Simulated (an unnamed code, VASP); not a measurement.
# CdCl2 (1T-CdCl2 monolayer): VASP beside the unnamed code

One calculation is typed for both programs; each brings its own data sets and cutoff. How far apart do they land?

Program: the unnamed code. Level of theory: plane waves, with VASP 6.6.1 beside it; band structure at PBE with D3(BJ), spin-orbit coupling. Results are calculated unless marked as measured.

### Step 1. The starting structure

The cell holds 3 atoms: 1 Cd and 2 Cl. Cell: a = 3.835 Å, b = 3.835 Å, c = 22.000 Å, α = 90.0°, β = 90.0°, γ = 120.0°. Vacuum lies along c.

### Step 2. VASP: band structure, PBE with D3(BJ), spin-orbit coupling

Levels along a path test the potential and the projectors away from the mesh points.

Lines of VASP's logs that name or quote its potential files are left out.

Contents of INCAR:

```
SYSTEM = CdCl2
PREC = Normal
ENCUT = 360
EDIFF = 1E-06
NELM = 120
ISMEAR = 0
SIGMA = 0.03
LREAL = .FALSE.
ALGO = Fast
GGA = PE
IVDW = 12
LNONCOLLINEAR = .TRUE.
MAGMOM = 0 0 0 0 0 0 0 0 0
NBANDS = 38
GGA_COMPAT = .FALSE.
LASPH = .TRUE.
LSORBIT = .TRUE.
LWAVE = .FALSE.
LCHARG = .FALSE.
KPAR = 4
IDIPOL = 3
LDIPOL = .TRUE.
DIPOL = 0.5 0.5 0.5
```

Contents of POSCAR:

```
CdCl2
1.0
    3.8354012550      0.0000000000      0.0000000000
   -1.9177006275      3.3215549206      0.0000000000
    0.0000000000      0.0000000000     22.0000000000
Cd Cl
1 2
Direct
    0.0000000000      0.0000000000      0.5000000000
    0.3333333333      0.6666666667      0.4333089225
    0.6666666667      0.3333333333      0.5666910775
```

Contents of KPOINTS:

```
Automatic mesh
0
Gamma
9 9 1
0 0 0
```

Contents of KPOINTS_OPT:

```
Line mode
14
Line-mode
Reciprocal
  0.00000000   0.00000000   0.00000000 GAMMA
  0.50000000   0.00000000   0.00000000 M

  0.50000000   0.00000000   0.00000000 M
  0.33333333   0.33333333   0.00000000 K

  0.33333333   0.33333333   0.00000000 K
  0.00000000   0.00000000   0.00000000 GAMMA
```

Potentials, in the order of the species: Cd and Cl (PBE family, release 64).

Launch:

```sh
> mpirun -np 4 vasp_ncl
```

Numbers of over 12 decimals in the logs are rounded to 6 here.

Log:

```text
[banner, memory and clock lines left out]
running    4 mpi-ranks, on    1 nodes
 distrk:  each k-point on    1 cores,    4 groups
 distr:  one band on    1 cores,    1 groups

 POSCAR found type information on POSCAR CdCl
 POSCAR found :  2 types and       3 ions
 LDA part: xc-table for (Slater+PW92), standard interpolation
 POSCAR, INCAR and KPOINTS ok, starting setup
 FFT: planning ... GRIDC
 FFT: planning ... GRID_SOFT
 FFT: planning ... GRID
 WAVECAR not read
 entering main loop
       N       E                     dE             d eps       ncg     rms          rms(c)
DAV:   1     0.193816717148E+03    0.19382E+03   -0.79586E+03  1000   0.767E+02
DAV:   2     0.181446160482E+02   -0.17567E+03   -0.16868E+03  1282   0.215E+02
DAV:   3    -0.773056763131E+01   -0.25875E+02   -0.25713E+02  1050   0.827E+01
DAV:   4    -0.835392321661E+01   -0.62336E+00   -0.62219E+00  1106   0.146E+01
DAV:   5    -0.836512848121E+01   -0.11205E-01   -0.11201E-01  1184   0.197E+00    0.800E+00
RMM:   6    -0.774761659762E+01    0.61751E+00   -0.10789E+00   999   0.546E+00    0.682E+00
RMM:   7    -0.770923223201E+01    0.38384E-01   -0.49143E-01  1086   0.334E+00    0.223E+00
RMM:   8    -0.769793936039E+01    0.11293E-01   -0.41500E-02  1131   0.127E+00    0.796E-01
RMM:   9    -0.769883865878E+01   -0.89930E-03   -0.94143E-03  1142   0.608E-01    0.244E-01
RMM:  10    -0.769909704413E+01   -0.25839E-03   -0.13412E-03  1156   0.253E-01    0.114E-01
RMM:  11    -0.769950683836E+01   -0.40979E-03   -0.66410E-04  1123   0.140E-01    0.518E-02
RMM:  12    -0.770003168792E+01   -0.52485E-03   -0.29857E-04  1142   0.110E-01    0.252E-02
RMM:  13    -0.770007977921E+01   -0.48091E-04   -0.69405E-05  1169   0.492E-02    0.110E-02
RMM:  14    -0.770039096709E+01   -0.31119E-03   -0.10122E-04  1187   0.460E-02    0.900E-03
RMM:  15    -0.770057948204E+01   -0.18851E-03   -0.93865E-05  1201   0.348E-02    0.637E-03
RMM:  16    -0.770060681498E+01   -0.27333E-04   -0.12029E-05  1029   0.147E-02    0.399E-03
RMM:  17    -0.770066336208E+01   -0.56547E-04   -0.91427E-06  1009   0.125E-02    0.268E-03
RMM:  18    -0.770068136062E+01   -0.17999E-04   -0.19471E-06   956   0.705E-03    0.177E-03
RMM:  19    -0.770070461928E+01   -0.23259E-04   -0.10187E-06   948   0.594E-03    0.989E-04
RMM:  20    -0.770070700592E+01   -0.23866E-05   -0.19256E-07   841   0.222E-03    0.588E-04
RMM:  21    -0.770070902688E+01   -0.20210E-05   -0.45095E-08   739   0.149E-03    0.391E-04
RMM:  22    -0.770071036143E+01   -0.13345E-05   -0.39486E-08   778   0.139E-03    0.178E-04
RMM:  23    -0.770071035694E+01    0.44861E-08   -0.28984E-10   426   0.512E-04
   1 F= -.82324471E+01 E0= -.82324471E+01  d E =-.104674E-14  mag=     0.0000    -0.0000     0.0000
 Start KPOINTS_OPT (optional k-point list driver)
k-point batch [1-12\42]
       N       E                     dE             ncg
DAV:   1    -0.104967176889E+04   -0.38043E+04     1016
DAV:   2    -0.306988611985E+04   -0.20202E+04     1268
DAV:   3    -0.337110599984E+04   -0.30122E+03     1076
DAV:   4    -0.337834416113E+04   -0.72382E+01     1096
DAV:   5    -0.337850214920E+04   -0.15799E+00     1202
DAV:   6    -0.337850596931E+04   -0.38201E-02     1166
DAV:   7    -0.337850613567E+04   -0.16636E-03     1216
DAV:   8    -0.337850614362E+04   -0.79445E-05     1126
DAV:   9    -0.337850614399E+04   -0.36966E-06      848
[...]
k-point batch [37-42\42]
       N       E                     dE             ncg
DAV:   1     0.270109971008E+04   -0.83109E+03      480
DAV:   2     0.165884152818E+04   -0.10423E+04      602
DAV:   3     0.149270771296E+04   -0.16613E+03      546
DAV:   4     0.148888542761E+04   -0.38223E+01      518
DAV:   5     0.148879563634E+04   -0.89791E-01      564
DAV:   6     0.148879271247E+04   -0.29239E-02      570
DAV:   7     0.148879257793E+04   -0.13454E-03      580
DAV:   8     0.148879257094E+04   -0.69954E-05      562
DAV:   9     0.148879257058E+04   -0.36013E-06      420
```

Hardware: 4 MPI ranks of Intel Xeon Platinum 8259CL at 2.50GHz (Skylake/Cascade Lake), shared host.

Parts of OUTCAR (step 2):

```text
ion  position               nearest neighbor table
   1  0.000  0.000  0.500-   2 2.66   3 2.66   3 2.66   2 2.66   3 2.66   2 2.66
   2  0.333  0.667  0.433-   1 2.66   1 2.66   1 2.66
   3  0.667  0.333  0.567-   1 2.66   1 2.66   1 2.66

  LATTYP: Found a hexagonal cell.
 ALAT       =     3.8354012550
 C/A-ratio  =     5.7360360852

 Subroutine GETGRP returns: Found 12 space group operations
 (whereof 12 operations were pure point group operations)

The static configuration has the point symmetry D_3d.

 Found     12 irreducible k-points:

   k-points           NKPTS =     12   k-points in BZ     NKDIM =     12   number of bands    NBANDS=     38

   dimension x,y,z NGX =    18 NGY =   18 NGZ =  108
   dimension x,y,z NGXF=    36 NGYF=   36 NGZF=  216

   ENCUT  =  360.0 eV  26.46 Ry    5.14 a.u.   5.93  5.93 34.04*2*pi/ulx,y,z

   NELECT =      26.0000    total number of electrons

 k-points in reciprocal lattice and weights: Automatic mesh
   0.00000000  0.00000000  0.00000000       0.012
   0.11111111  0.00000000  0.00000000       0.074
   0.22222222  0.00000000  0.00000000       0.074
   0.33333333 -0.00000000  0.00000000       0.074
   0.44444444  0.00000000  0.00000000       0.074
   0.11111111  0.11111111  0.00000000       0.074
   0.22222222  0.11111111  0.00000000       0.148
   0.33333333  0.11111111  0.00000000       0.148
   0.44444444  0.11111111  0.00000000       0.074
   0.22222222  0.22222222  0.00000000       0.074
   0.33333333  0.22222222  0.00000000       0.148
   0.33333333  0.33333333  0.00000000       0.025

 dipolmoment           0.000000      0.000000     -0.000000 electrons x Angstroem

 average (electrostatic) potential at core
       1 -45.2936       2 -99.4846       3 -99.4846

 E-fermi :  -5.7784

 k-point     1 :       0.0000    0.0000    0.0000
  band No.  band energies     occupation
    ...
     22      -6.4340      1.00000
     23      -5.9818      1.00000
     24      -5.9818      1.00000
     25      -5.9315      1.00000
     26      -5.9315      1.00000
     27      -2.0035      0.00000
     28      -2.0035      0.00000
     29       0.3151      0.00000
     30       0.3151      0.00000
     31       1.7475      0.00000
    ...

 k-point     2 :       0.1111    0.0000    0.0000
  band No.  band energies     occupation
    ...
     22      -6.5408      1.00000
     23      -6.2140      1.00000
     24      -6.2140      1.00000
     25      -5.9719      1.00000
     26      -5.9719      1.00000
     27      -1.6888      0.00000
     28      -1.6888      0.00000
     29       0.7185      0.00000
     30       0.7185      0.00000
     31       1.8287      0.00000
    ...

 k-point     3 :       0.2222    0.0000    0.0000
  band No.  band energies     occupation
    ...
     22      -6.7463      1.00000
     23      -6.4103      1.00000
     24      -6.4103      1.00000
     25      -6.0016      1.00000
     26      -6.0016      1.00000
     27      -1.1423      0.00000
     28      -1.1423      0.00000
     29       1.2434      0.00000
     30       1.2434      0.00000
     31       2.0767      0.00000
    ...

 Edisp (eV)   -0.53174

  Total       0.01477     0.01477    -0.13199    -0.00000     0.00000     0.00000
  in kB       0.08445     0.08445    -0.75453    -0.00000     0.00000     0.00000
  external pressure =       -0.20 kB  Pullay stress =        0.00 kB

  energy-cutoff  :      360.00
  volume of cell :      280.27
      direct lattice vectors                 reciprocal lattice vectors
     3.835401255  0.000000000  0.000000000     0.260728913  0.150531908  0.000000000
    -1.917700627  3.321554921  0.000000000     0.000000000  0.301063816  0.000000000
     0.000000000  0.000000000 22.000000000     0.000000000  0.000000000  0.045454545

 POSITION                                       TOTAL-FORCE (eV/Angst)
 -----------------------------------------------------------------------------------
      0.00000      0.00000     11.00000        -0.000000      0.000000      0.000000
     -0.00000      2.21437      9.53280         0.000000     -0.000000     -0.008886
      1.91770      1.10718     12.46720        -0.000000      0.000000      0.008886
 -----------------------------------------------------------------------------------
    total drift:                                0.000000      0.000000      0.000000

  FREE ENERGIE OF THE ION-ELECTRON SYSTEM (eV)
  ---------------------------------------------------
  free  energy   TOTEN  =        -8.2324470517 eV

  energy  without entropy=       -8.2324470517  energy(sigma->0) =       -8.23244705

 vacuum level on the upper side and lower side of the slab         1.969         1.969

 Spin-Orbit-Coupling matrix elements
 Ion:    1  E_soc:     -0.0501944
 Ion:    2  E_soc:     -0.0033974
 Ion:    3  E_soc:     -0.0033974

[... 3 further parts left out ...]
```

(Continued in part 2 of 2.)

[Lines on the potential files, build, host, timing and source positions are cut from VASP's logs without a mark.]

[Logs are printed without paths, hosts, clocks, repeated set-up lines and the standing remarks that a program may print on its own settings, such as how far it seeks lower states.]

[Hosts, paths, dates, database ids (printed as entryN), source tags and the programs' standing remarks are cut or masked in the printed files.]
